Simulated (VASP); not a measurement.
Level of theory: revPBE GGA, VASP's PBE PAW potentials (set 64) (plane waves; VASP).

VASP input:

### POSCAR
```
CdI2
1
    4.3505230000     0.0000000000     0.0000000000
   -2.1752620000     3.7676640000     0.0000000000
    0.0000000000     0.0000000000    29.5435950000
Cd I
4 8
Direct
  0.0000000000   0.0000000000   0.0000000000
  0.6666670000   0.3333330000   0.7499500000
  0.3333330000   0.6666670000   0.2500500000
  0.0000000000   0.0000000000   0.5000000000
  0.0000000000   0.0000000000   0.3091700000
  0.0000000000   0.0000000000   0.6908300000
  0.6666670000   0.3333330000   0.4411000000
  0.3333330000   0.6666670000   0.5589000000
  0.3333330000   0.6666670000   0.8091300000
  0.6666670000   0.3333330000   0.1908700000
  0.6666670000   0.3333330000   0.9411000000
  0.3333330000   0.6666670000   0.0589000000
```

### KPOINTS
```
Automatic mesh
0
Gamma
5 5 1
0 0 0
```

INCAR:
```
# general
SYSTEM  = CdI2
PREC    = Accurate
ENCUT   = 300
LREAL   = .FALSE.
LASPH   = .TRUE.

# electronic loop
EDIFF   = 1E-6
NELM    = 100   # most electronic steps
ALGO    = Normal
LMAXMIX = 4

# smearing
ISMEAR  = -1   # Fermi-Dirac
SIGMA   = 0.02   # width (eV)

# functional
GGA     = RE   # revPBE

# ions
ISIF    = 2   # forces and stress, cell fixed

# output
LWAVE   = .FALSE.
LCHARG  = .FALSE.
```

POTCAR, in this order: Cd I (PBE.64 set). Program: vasp_std.

Output

OUTCAR:
```
 ion  position               nearest neighbor table
   1  0.000  0.000  0.000-  11 3.06  12 3.06  11 3.06  12 3.06  11 3.06  12 3.06
   2  0.667  0.333  0.750-   6 3.06   6 3.06   6 3.06   9 3.06   9 3.06   9 3.06
   3  0.333  0.667  0.250-   5 3.06   5 3.06   5 3.06  10 3.06  10 3.06  10 3.06
   4  0.000  0.000  0.500-   7 3.06   8 3.06   7 3.06   8 3.06   7 3.06   8 3.06
   5  0.000  0.000  0.309-   3 3.06   3 3.06   3 3.06
   6  0.000  0.000  0.691-   2 3.06   2 3.06   2 3.06
   7  0.667  0.333  0.441-   4 3.06   4 3.06   4 3.06
   8  0.333  0.667  0.559-   4 3.06   4 3.06   4 3.06
   9  0.333  0.667  0.809-   2 3.06   2 3.06   2 3.06
  10  0.667  0.333  0.191-   3 3.06   3 3.06   3 3.06
  11  0.667  0.333  0.941-   1 3.06   1 3.06   1 3.06
  12  0.333  0.667  0.059-   1 3.06   1 3.06   1 3.06
  LATTYP: Found a hexagonal cell.
 ALAT       =     4.3505230000
 C/A-ratio  =     6.7908145756
 Subroutine PRICEL returns:
 Original cell was already a primitive cell.
 Subroutine GETGRP returns: Found 12 space group operations
The static configuration has the point symmetry D_3d.
The dynamic configuration has the point symmetry D_3d.
 Subroutine INISYM returns: Found 12 space group operations
 Subroutine IBZKPT returns following result:
 Found      5 irreducible k-points:

 Following reciprocal coordinates:
            Coordinates               Weight
  0.000000  0.000000  0.000000      1.000000
  0.200000  0.000000  0.000000      6.000000
  0.400000  0.000000  0.000000      6.000000
  0.200000  0.200000  0.000000      6.000000
  0.400000  0.200000  0.000000      6.000000
   k-points           NKPTS =      5   k-points in BZ     NKDIM =      5   number of bands    NBANDS=     62
   number of dos      NEDOS =    301   number of ions     NIONS =     12
   total plane-waves  NPLWV = 131712
   dimension x,y,z NGX =    28 NGY =   28 NGZ =  168
   dimension x,y,z NGXF=    56 NGYF=   56 NGZF=  336
   ions per type =               4   8
   PREC   = accura    normal or accurate (medium, high low for compatibility)
   ISTART =      0    job   : 0-new  1-cont  2-samecut
   ICHARG =      2    charge: 1-file 2-atom 10-const
   ISPIN  =      1    spin polarized calculation?
   LNONCOLLINEAR =      F non collinear calculations
   LSORBIT =      F    spin-orbit coupling
   INIWAV =      1    electr: 0-lowe 1-rand  2-diag
   ENCUT  =  300.0 eV  22.05 Ry    4.70 a.u.   6.14  6.14 41.72*2*pi/ulx,y,z
   NELM   =    100;   NELMIN=  2; NELMDL= -5     # of ELM steps
   EDIFF  = 0.1E-05   stopping-criterion for ELM
   LREAL  =      F    real-space projection
   NLSPLINE    = F    spline interpolate recip. space projectors
   LMAXMIX     =    4 max onsite mixed and CHGCAR
   VOSKOWN=      0    Vosko Wilk Nusair interpolation
   EDIFFG = 0.1E-04   stopping-criterion for IOM
   NSW    =      0    number of steps for IOM
   NBLOCK =      1;   KBLOCK =      1    inner block; outer block
   IBRION =     -1    ionic relax: 0-MD 1-quasi-New 2-CG
   NFREE  =      0    steps in history (QN), initial steepest desc. (CG)
   ISIF   =      2    stress and relaxation
   ISYM   =      2    0-nonsym 1-usesym 2-fastsym
   TEIN   =    0.0    initial temperature
   TEBEG  =    0.0;   TEEND  =   0.0 temperature during run
   SMASS  =  -3.00    Nose mass-parameter (am)
   PSTRESS=    0.0 pullay stress
   NELECT =     104.0000    total number of electrons
   EFERMI =   0.00;   METHOD = LEGACY
   ISMEAR =    -1;   SIGMA  =   0.02  broadening in eV -4-tet -1-fermi 0-gaus
   IALGO  =     38    algorithm
   LDIAG  =      T    sub-space diagonalisation (order eigenvalues)
   IMIX   =      4    mixing-type and parameters
     AMIX     =   0.40;   BMIX     =  1.00
     AMIX_MAG =   1.60;   BMIX_MAG =  1.00
     AMIN     =   0.10
   GGA     = RE    functional components
   VOSKOWN =     0    Vosko Wilk Nusair interpolation
   LHFCALC =     F    Hartree Fock is set to
...
```

File OSZICAR:
```
       N       E                     dE             d eps       ncg     rms          rms(c)
DAV:   1     0.561411073778E+03    0.56141E+03   -0.32994E+04   620   0.914E+02
DAV:   2     0.190818054306E+02   -0.54233E+03   -0.53039E+03   758   0.245E+02
DAV:   3    -0.197526885421E+02   -0.38834E+02   -0.38697E+02   720   0.665E+01
DAV:   4    -0.205837707089E+02   -0.83108E+00   -0.83052E+00   722   0.969E+00
DAV:   5    -0.205944935783E+02   -0.10723E-01   -0.10721E-01   720   0.132E+00    0.119E+01
DAV:   6    -0.192077248604E+02    0.13868E+01   -0.25814E+00   644   0.855E+00    0.103E+01
DAV:   7    -0.191223973157E+02    0.85328E-01   -0.15324E+00   668   0.422E+00    0.262E+00
DAV:   8    -0.190944569873E+02    0.27940E-01   -0.22301E-01   656   0.261E+00    0.141E+00
DAV:   9    -0.190953659607E+02   -0.90897E-03   -0.27340E-02   680   0.797E-01    0.228E-01
DAV:  10    -0.190945856031E+02    0.78036E-03   -0.51795E-03   668   0.441E-01    0.806E-02
DAV:  11    -0.190946449660E+02   -0.59363E-04   -0.41535E-04   688   0.798E-02    0.654E-02
DAV:  12    -0.190947007896E+02   -0.55824E-04   -0.97881E-05   676   0.409E-02    0.349E-02
DAV:  13    -0.190947068570E+02   -0.60673E-05   -0.34570E-05   680   0.346E-02    0.353E-02
DAV:  14    -0.190947071503E+02   -0.29331E-06   -0.70368E-06   592   0.885E-03
   1 F= -.19094707E+02 E0= -.19094707E+02  d E =-.116022E-10
```

File OUTCAR:
```
------------------------ aborting loop because EDIFF is reached ----------------------------------------
  FORCE on cell =-STRESS in cart. coord.  units (eV):
  Direction    XX          YY          ZZ          XY          YZ          ZX
  --------------------------------------------------------------------------------------
  Total        2.0270167      2.0270173      1.6064307     -0.0000003     -0.0000000      0.0000000
  in kB        6.7064227      6.7064247      5.3149061     -0.0000009     -0.0000000      0.0000000
  external PRESSURE =       6.2425845 kB  Pullay stress =       0.0000000 kB
  volume of cell :      484.26
      direct lattice vectors                 reciprocal lattice vectors
     4.350523000  0.000000000  0.000000000     0.229857422  0.132708255  0.000000000
    -2.175262000  3.767664000  0.000000000     0.000000000  0.265416449  0.000000000
     0.000000000  0.000000000 29.543595000     0.000000000  0.000000000  0.033848284
  FREE ENERGIE OF THE ION-ELECTRON SYSTEM (eV)
  ---------------------------------------------------
  free  energy   TOTEN  =       -19.0947071503 eV

  energy  without entropy=      -19.0947071503  energy(sigma->0) =      -19.09470715
```
(Selected blocks of OUTCAR.)

At this cut-off the stress carries a Pulay error, which pulls relaxed volumes low.

The structure comes from a computed database's CdI2 entry; how it stands against other phases isn't given here. The cell was not relaxed at this level.
